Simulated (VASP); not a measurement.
**A VASP study of Ba2Be (BEEF-vdW): structure first, properties next**

What structure does Ba2Be take at this level, and what are its properties? The steps: first try, rough relaxation of the start cell, full relaxation (BEEF-vdW), second relaxation, single point with fields (BEEF-vdW), band structure (BEEF-vdW), density of states (BEEF-vdW), zone-centre phonons (BEEF-vdW) and ionic relaxation at fixed cell (BEEF-vdW), changed input. The cell is generated by rule, not measured, and may not be a known phase.

Main program and level: VASP 6.6.1; BEEF-vdW; plane waves and PAW (Ba_sv, Be); invented cell.

**1. The starting structure**

Before any relaxation, the start is as follows. The structure is orthorhombic, space group Cmmm (No. 65). Conventional cell: a = 6.171 Å, b = 6.385 Å, c = 4.541 Å, α = 90.00°, β = 90.00°, γ = 90.00°. Nearest to Ba lie 4 Ba at 3.09 to 3.19 Å. Ba has 2 Be at 2.27 Å and 4 Ba at 3.09 to 3.19 Å nearest. Nearest to Be lie 2 Ba at 2.27 Å. Farther neighbours are not listed.

Structure file:

```
Ba Be
1.0
     3.08537   -3.19263    0.00000
     3.08537    3.19263    0.00000
     0.00000    0.00000    4.54114
Ba Be
2 1
Direct
  0.50000 0.50000 0.00000
  0.00000 0.00000 0.00000
  0.00000 0.00000 0.50000
```

**2. First try**

This run is made with a changed input; what comes of it follows.

Input file INCAR:

```
SYSTEM = Ba2Be
PREC = Accurate
ENCUT = 400
EDIFF = 1E-06
NELM = 94
ISMEAR = 1
SIGMA = 0.2
LREAL = .FALSE.
ALGO = Normal
GGA = BF
LUSE_VDW = .TRUE.
ZAB_VDW = -1.8867
LASPH = .TRUE.
NBANDS = 17
LORBIT = 11
LWAVE = .FALSE.
LCHARG = .FALSE.
IBRION = 2
NSW = 1
ISIF = 3
EDIFFG = -0.01
```

Input file POSCAR:

```
Ba2Be
1.0
    3.0853721900     -3.1926321900      0.0000000000
    3.0853721900      3.1926321900      0.0000000000
    0.0000000000      0.0000000000      4.5411418300
Ba Be
2 1
Direct
    0.5000000000      0.5000000000      0.0000000000
    0.0000000000      0.0000000000      0.0000000000
    0.0000000000      0.0000000000      0.5000000000
```

Input file KPOINTS:

```
Automatic mesh
0
Gamma
6 6 6
0 0 0
```

PAW data sets: Ba_sv and Be (PBE family, release 64).

Started as:

```bash
> mpirun -np 1 vasp_std
```

The program printed:

```text
[banner, memory and clock lines left out]
running    1 mpi-ranks, on    1 nodes
[...]
**************************************************************************
     Initializing libbeef V0.1.3 with the BEEF-vdW functional.
     **************************************************************************

|                                                                             |
|               ----> ADVICE to this user running VASP <----                  |
|                                                                             |
|     You have switched on vdW-DFT.                                           |
|     This routine was written and supplied by Jiri Klimes. We recommend      |
|     that you carefully read and cite the following publications:            |
|       J. Klimes, D.R. Bowler, A. Michelides                                 |
|          J. Phys.: Cond Matt. 22 022201 (2010)                              |
|       J. Klimes, D.R. Bowler, A. Michelides                                 |
|          Phys. Rev. B. 83, 195131 (2011)                                    |
|     and references therein.                                                 |
|                                                                             |

|                                                                             |
|               ----> ADVICE to this user running VASP <----                  |
|                                                                             |
|     You enforced a specific xc type in the INCAR file but a different       |
|     [... a line on the potential file left out ...]
|     I HOPE YOU KNOW WHAT YOU ARE DOING!                                     |
|                                                                             |

 LDA part: xc-table for (Slater+PW92), standard interpolation
 POSCAR, INCAR and KPOINTS ok, starting setup
[...]
entering main loop
       N       E                     dE             d eps       ncg     rms          rms(c)
DAV:   1     0.135633261436E+03    0.13563E+03   -0.87110E+03  1768   0.921E+02
DAV:   2     0.933072775199E+01   -0.12630E+03   -0.12313E+03  2603   0.198E+02
DAV:   3     0.221447797125E+01   -0.71162E+01   -0.70575E+01  2604   0.492E+01
DAV:   4     0.204935861022E+01   -0.16512E+00   -0.16437E+00  2537   0.633E+00
[...]
DAV:  12     0.300883948914E+01   -0.63485E-04   -0.30704E-04  2287   0.127E-01    0.241E-02
DAV:  13     0.300883658597E+01   -0.29032E-05   -0.44940E-05  2278   0.437E-02    0.388E-03
DAV:  14     0.300883564578E+01   -0.94019E-06   -0.27225E-06  2125   0.120E-02
   1 F= 0.30088356E+01 E0= 0.30082861E+01  d E =0.300884E+01
[...]
```

Wall time 89 s (1 MPI rank of AMD EPYC 7R43, shared host); peak memory 0.34 GiB.

Lines that name or quote the potential files are left out of all logs, and their timing lines are given in words.

Parts of OUTCAR (step 2):

```text
 k-point     1 :       0.0000    0.0000    0.0000
  band No.  band energies     occupation
    ...
      8      -9.1296      2.00000
      9      -0.5606      2.00000
     10       0.7072      2.00000
     11       2.5504      2.00011
     12       2.8737      2.05775
     13       4.5913     -0.00000
     14       5.0032     -0.00000
     15       5.3886     -0.00000
     16       5.6351     -0.00000
     17       5.7682     -0.00000

Total vdW correction in eV:      2.5784370

  Total        6.3765417      5.5265098      9.8141194      0.0000000      0.0000000      0.0000000
  in kB      114.1942607     98.9714690    175.7561016      0.0000000      0.0000000      0.0000000
  external PRESSURE =     129.6406104 kB  Pullay stress =       0.0000000 kB

 POSITION                                       TOTAL-FORCE (eV/Angst)
 -----------------------------------------------------------------------------------
      3.08537      0.00000      0.00000        -0.000000      0.000000      0.000000
      0.00000      0.00000      0.00000         0.000000     -0.000000      0.000000
      0.00000      0.00000      2.27057         0.000000     -0.000000      0.000000
 -----------------------------------------------------------------------------------
    total drift:                                0.000000      0.000000      0.000000

  FREE ENERGIE OF THE ION-ELECTRON SYSTEM (eV)
  ---------------------------------------------------
  free  energy   TOTEN  =         3.0088356458 eV

  energy  without entropy=        3.0071871579  energy(sigma->0) =        3.00828615

Total vdW correction in eV:      2.5784145

[... 19 further parts left out ...]
[key lines of the parts left out:]
E-fermi :   3.1681
```

The relaxation used up its NSW steps before forces and stress met EDIFFG.

The fault in the input: too few ionic steps (NSW = "1"). Raise NSW.

**3. Rough relaxation of the start cell**

The start is only an estimate, so a cheap relaxation brings it near a minimum before any careful run.

Input file INCAR:

```
SYSTEM = Ba2Be
PREC = Normal
ENCUT = 400
EDIFF = 1E-05
NELM = 60
ISMEAR = 1
SIGMA = 0.2
LREAL = .FALSE.
ALGO = Fast
GGA = BF
LUSE_VDW = .TRUE.
ZAB_VDW = -1.8867
LASPH = .TRUE.
NBANDS = 17
LORBIT = 11
LWAVE = .FALSE.
LCHARG = .FALSE.
IBRION = 2
NSW = 40
ISIF = 3
EDIFFG = -0.04
```

POSCAR is that of step 2.

Input file KPOINTS:

```
Automatic mesh
0
Gamma
4 4 4
0 0 0
```

Started as:

```bash
> mpirun -np 1 vasp_std
```

The program printed:

```text
[banner, memory and clock lines left out]
running    1 mpi-ranks, on    1 nodes
 distrk:  each k-point on    1 cores,    1 groups
 distr:  one band on    1 cores,    1 groups

 POSCAR found type information on POSCAR BaBe
 POSCAR found :  2 types and       3 ions

     **************************************************************************
     Initializing libbeef V0.1.3 with the BEEF-vdW functional.
     **************************************************************************

 [... a notice as in an earlier step ...]

 [... a notice as in an earlier step ...]

 LDA part: xc-table for (Slater+PW92), standard interpolation
 POSCAR, INCAR and KPOINTS ok, starting setup
 FFT: planning ... GRIDC
 FFT: planning ... GRID_SOFT
 FFT: planning ... GRID
 WAVECAR not read
 entering main loop
       N       E                     dE             d eps       ncg     rms          rms(c)
DAV:   1     0.142875149783E+03    0.14288E+03   -0.86638E+03   714   0.921E+02
DAV:   2     0.101202441063E+02   -0.13275E+03   -0.12869E+03  1054   0.201E+02
DAV:   3     0.223119983597E+01   -0.78890E+01   -0.77575E+01  1016   0.508E+01
DAV:   4     0.203598450978E+01   -0.19522E+00   -0.19506E+00  1019   0.701E+00
DAV:   5     0.203336674185E+01   -0.26178E-02   -0.26176E-02  1048   0.720E-01    0.111E+01
RMM:   6     0.287876542785E+01    0.84540E+00   -0.13152E+00   723   0.514E+00    0.605E+00
RMM:   7     0.295605877219E+01    0.77293E-01   -0.33510E-01   767   0.318E+00    0.279E+00
RMM:   8     0.295910006986E+01    0.30413E-02   -0.12342E-01   763   0.286E+00    0.328E-01
RMM:   9     0.295381309068E+01   -0.52870E-02   -0.24785E-02   799   0.114E+00    0.162E-01
RMM:  10     0.295271289289E+01   -0.11002E-02   -0.51480E-03   805   0.572E-01    0.824E-02
RMM:  11     0.295242966868E+01   -0.28322E-03   -0.16238E-03   840   0.299E-01    0.378E-02
RMM:  12     0.295229506980E+01   -0.13460E-03   -0.80930E-04   798   0.207E-01    0.132E-02
RMM:  13     0.295227029532E+01   -0.24774E-04   -0.22194E-04   675   0.881E-02    0.104E-02
RMM:  14     0.295225939727E+01   -0.10898E-04   -0.12272E-04   621   0.706E-02    0.648E-03
RMM:  15     0.295225572240E+01   -0.36749E-05   -0.33754E-05   569   0.258E-02
   1 F= 0.29522557E+01 E0= 0.29526149E+01  d E =0.295226E+01
 curvature:   0.00 expect dE= 0.000E+00 dE for cont linesearch  0.000E+00
 trial: gam= 0.00000 g(F)=  0.128E-59 g(S)=  0.241E+01 ort = 0.000E+00 (trialstep = 0.100E+01)
 search vector abs. value=  0.241E+01
 bond charge predicted
       N       E                     dE             d eps       ncg     rms          rms(c)
DAV:   1    -0.113552267279E+02   -0.14307E+02   -0.31249E+02   769   0.105E+02    0.153E+01
RMM:   2    -0.277012057797E+00    0.11078E+02   -0.22927E+01   788   0.302E+01    0.711E+00
RMM:   3     0.147511896545E+01    0.17521E+01   -0.91714E+00   802   0.157E+01    0.215E+00
RMM:   4     0.156756764718E+01    0.92449E-01   -0.14532E+00   816   0.584E+00    0.106E+00
RMM:   5     0.153803104103E+01   -0.29537E-01   -0.29835E-01   812   0.222E+00    0.910E-01
RMM:   6     0.156616656444E+01    0.28136E-01   -0.99005E-02   819   0.131E+00    0.299E-01
RMM:   7     0.156513045320E+01   -0.10361E-02   -0.27637E-02   943   0.566E-01    0.133E-01
RMM:   8     0.156445696274E+01   -0.67349E-03   -0.78964E-03   965   0.266E-01    0.109E-01
RMM:   9     0.156460377807E+01    0.14682E-03   -0.28718E-03   900   0.169E-01    0.215E-02
RMM:  10     0.156445845591E+01   -0.14532E-03   -0.13240E-03   841   0.904E-02    0.116E-02
RMM:  11     0.156441338895E+01   -0.45067E-04   -0.38199E-04   720   0.561E-02    0.447E-03
RMM:  12     0.156439130387E+01   -0.22085E-04   -0.20277E-04   623   0.349E-02    0.439E-03
RMM:  13     0.156437994590E+01   -0.11358E-04   -0.95043E-05   518   0.235E-02    0.307E-03
RMM:  14     0.156437728668E+01   -0.26592E-05   -0.29326E-05   451   0.150E-02
   2 F= 0.15643773E+01 E0= 0.15653954E+01  d E =-.138788E+01
[...]
3 F= 0.11245537E+01 E0= 0.11223592E+01  d E =-.182770E+01
[...]
4 F= 0.12544768E+01 E0= 0.12571922E+01  d E =-.169778E+01
[...]
5 F= 0.10805282E+01 E0= 0.10812132E+01  d E =-.187173E+01
[...]
6 F= 0.10635876E+01 E0= 0.10633233E+01  d E =-.188867E+01
[...]
7 F= 0.10641463E+01 E0= 0.10637393E+01  d E =-.188811E+01
[...]
8 F= 0.10061830E+01 E0= 0.10055286E+01  d E =-.579633E-01
 trial-energy change:   -0.057963  1 .order   -0.058434   -0.079019   -0.037850
 step:   2.5352(harm=  2.3486)  dis= 0.00000  next Energy=     0.986478 (dE=-0.777E-01)
 bond charge predicted
       N       E                     dE             d eps       ncg     rms          rms(c)
DAV:   1     0.534524478074E+00   -0.47166E+00   -0.14767E+01   714   0.213E+01    0.262E+00
RMM:   2     0.928597057788E+00    0.39407E+00   -0.50898E-01   750   0.389E+00    0.110E+00
RMM:   3     0.981937896662E+00    0.53341E-01   -0.20412E-01   816   0.234E+00    0.383E-01
RMM:   4     0.987303134862E+00    0.53652E-02   -0.42505E-02   804   0.109E+00    0.174E-01
RMM:   5     0.987507913468E+00    0.20478E-03   -0.12500E-02   857   0.463E-01    0.110E-01
RMM:   6     0.987374323118E+00   -0.13359E-03   -0.25628E-03   884   0.206E-01    0.317E-02
RMM:   7     0.987252789762E+00   -0.12153E-03   -0.10475E-03   942   0.110E-01    0.287E-02
RMM:   8     0.987259303539E+00    0.65138E-05   -0.19720E-04   755   0.479E-02    0.151E-02
RMM:   9     0.987246590510E+00   -0.12713E-04   -0.12435E-04   729   0.452E-02    0.761E-03
WARNING in EDDRMM: call to ZHEGV failed, returncode =   6  3      9
RMM:  10     0.987247397577E+00    0.80707E-06   -0.32756E-05   604   0.196E-02
   9 F= 0.98724740E+00 E0= 0.98549262E+00  d E =-.768989E-01
 curvature:  -1.17 expect dE=-0.431E-04 dE for cont linesearch -0.343E-04
 trial: gam= 0.00000 g(F)=  0.726E-60 g(S)=  0.370E-04 ort =-0.139E-02 (trialstep = 0.149E+01)
 search vector abs. value=  0.370E-04
 reached required accuracy - stopping structural energy minimisation
```

Run time: 5.2 min. Hardware: 1 MPI rank; peak memory 0.26 GiB.

OUTCAR, selected parts (step 3):

```text
The static configuration has the point symmetry D_2h.

 Found     21 irreducible k-points:

   k-points           NKPTS =     21   k-points in BZ     NKDIM =     21   number of bands    NBANDS=     17

   dimension x,y,z NGX =    24 NGY =   24 NGZ =   24
   dimension x,y,z NGXF=    48 NGYF=   48 NGZF=   48

   NELECT =      22.0000    total number of electrons

 E-fermi :   0.6313

 k-point     1 :       0.0000    0.0000    0.0000
  band No.  band energies     occupation
    ...
      7     -13.3021      2.00000
      8     -13.3005      2.00000
      9      -2.6847      2.00000
     10      -0.4866      2.00000
     11      -0.3049      2.00000
     12       0.7950      0.01053
     13       1.8334     -0.00000
     14       1.9846     -0.00000
     15       1.9927     -0.00000
     16       2.3157     -0.00000
    ...

 k-point     2 :       0.2500   -0.0000    0.0000
  band No.  band energies     occupation
    ...
      7     -13.3686      2.00000
      8     -13.3261      2.00000
      9      -2.4821      2.00000
     10      -0.2088      2.00000
     11       0.1381      2.00270
     12       1.2277     -0.00021
     13       1.2809     -0.00004
     14       1.8528     -0.00000
     15       2.2263     -0.00000
     16       2.3529     -0.00000
    ...

Total vdW correction in eV:      3.3114541

  Total       -0.0157708     -0.0250573      0.0377063      0.0000000      0.0000000      0.0000000
  in kB       -0.1441777     -0.2290753      0.3447137      0.0000000      0.0000000      0.0000000
  external PRESSURE =      -0.0095131 kB  Pullay stress =       0.0000000 kB

  energy-cutoff  :      400.00
  volume of cell :      175.25
      direct lattice vectors                 reciprocal lattice vectors
     3.864649505 -3.869010678  0.000000000     0.129377839 -0.129232003  0.000000000
     3.864649505  3.869010678  0.000000000     0.129377839  0.129232003  0.000000000
     0.000000000  0.000000000  5.860380592     0.000000000  0.000000000  0.170637382

 POSITION                                       TOTAL-FORCE (eV/Angst)
 -----------------------------------------------------------------------------------
      3.86465      0.00000      0.00000         0.000000      0.000000      0.000000
      0.00000      0.00000      0.00000        -0.000000     -0.000000      0.000000
      0.00000      0.00000      2.93019        -0.000000     -0.000000      0.000000
 -----------------------------------------------------------------------------------
    total drift:                               -0.000000     -0.000000     -0.000000

  FREE ENERGIE OF THE ION-ELECTRON SYSTEM (eV)
  ---------------------------------------------------
  free  energy   TOTEN  =         0.9872473976 eV

  energy  without entropy=        0.9819830553  energy(sigma->0) =        0.98549262

Total vdW correction in eV:      3.3114710

 reached required accuracy - stopping structural energy minimisation

 total charge
# of ion       s       p       d       tot
------------------------------------------
    1        2.055   5.561   0.301   7.917
    2        2.058   5.539   0.462   8.059
    3        0.567   0.219   0.000   0.785
--------------------------------------------------
tot          4.680  11.319   0.763  16.761

[... 4 parts as in an earlier step ...]

[... 6 further parts left out ...]
```

CONTCAR:

```
Ba2Be
   1.00000000000000
     3.8646495050439293   -3.8690106778314033    0.0000000000000000
     3.8646495050439293    3.8690106778314033    0.0000000000000000
     0.0000000000000000    0.0000000000000000    5.8603805922513059
  Ba              Be
     2     1
Direct
     0.5000000000000000    0.5000000000000000    0.0000000000000000
     0.0000000000000000    0.0000000000000000    0.0000000000000000
     0.0000000000000000    0.0000000000000000    0.5000000000000000
```

The k-mesh is coarse for a metal. Harder data sets than Ba_sv exist (the GW ones), and pressures, volumes and forces can shift noticeably with them. This relaxation is a rough one on cheap settings, only to bring the start near its minimum. The PAW data sets were made with PBE, which is usual practice but a small mismatch for other functionals. After so large a change of volume the plane waves of the start cell no longer fit, so the final stress carries a basis-set error. The run keeps the 8 symmetry operations of its start, so it cannot find a distortion of lower symmetry.

The steps of the relaxation:

| step | energy less that of the first step (eV) | largest force (eV/Å) | pressure (GPa) | volume (Å³) |
| --- | --- | --- | --- | --- |
| 1 | 0.0000 | 0.0000 | 11.92 | 89.46 |
| 2 | -1.3879 | 0.0000 | 4.10 | 121.15 |
| 3 | -1.8277 | 0.0000 | 1.45 | 148.38 |
| 4 | -1.6978 | 0.0000 | -0.59 | 213.86 |
| 5 | -1.8717 | 0.0000 | -0.15 | 176.56 |
| 6 | -1.8887 | 0.0000 | 0.31 | 165.89 |
| 7 | -1.8881 | 0.0000 | 0.41 | 164.06 |
| 8 | -1.9461 | 0.0000 | 0.15 | 169.51 |
| 9 | -1.9650 | 0.0000 | 0.00 | 175.25 |

| cell as run | before | after | change |
| --- | --- | --- | --- |
| a (Å) | 4.440 | 5.469 | +23.2 % |
| b (Å) | 4.440 | 5.469 | +23.2 % |
| c (Å) | 4.541 | 5.860 | +29.1 % |
| γ (°) | 91.96 | 90.06 | -2.1 % |
| volume (Å³/atom) | 29.82 | 58.42 | +95.9 % |

Final coordinates:

```cif
data_structure
_symmetry_space_group_name_H-M 'P 1'
_symmetry_Int_Tables_number 1
_cell_length_a 5.4685
_cell_length_b 5.4685
_cell_length_c 5.8604
_cell_angle_alpha 90.000
_cell_angle_beta 90.000
_cell_angle_gamma 90.065
_cell_volume 175.25
loop_
_atom_site_label
_atom_site_type_symbol
_atom_site_fract_x
_atom_site_fract_y
_atom_site_fract_z
_atom_site_occupancy
Ba1 Ba 0.50000 0.50000 0.00000 1
Ba2 Ba 0.00000 0.00000 0.00000 1
Be3 Be 0.00000 0.00000 0.50000 1
```

This step gave:

```yaml
electrons: 22
bands: 17
irreducible_k_points: 21
symmetry_operations: 8
free_energy_toten: 0.9872 eV
energy_at_zero_smearing: 0.9855 eV
fermi_energy: 0.6313 eV
pressure: -9.51e-4 GPa
metallic: yes
scf_cycles_over_all_ionic_steps: 110
```

It ends with forces that vanish by symmetry and a pressure of 0.00 GPa.

(Continued in part 2 of 4.)

[Lines on the potential files, build, host, timing and source positions are cut from VASP's logs without a mark.]

[Logs are printed without paths, hosts, clocks, repeated set-up lines and the standing remarks that a program may print on its own settings, such as how far it seeks lower states.]

[Hosts, paths, dates, database ids (printed as entryN), source tags and the programs' standing remarks are cut or masked in the printed files.]

[A measured line is paired with the nearest computed mode of its activity, which favours agreement.]

[In band tables of VASP the shares of atoms and orbitals are scaled to a sum of 1 inside the atoms' spheres.]
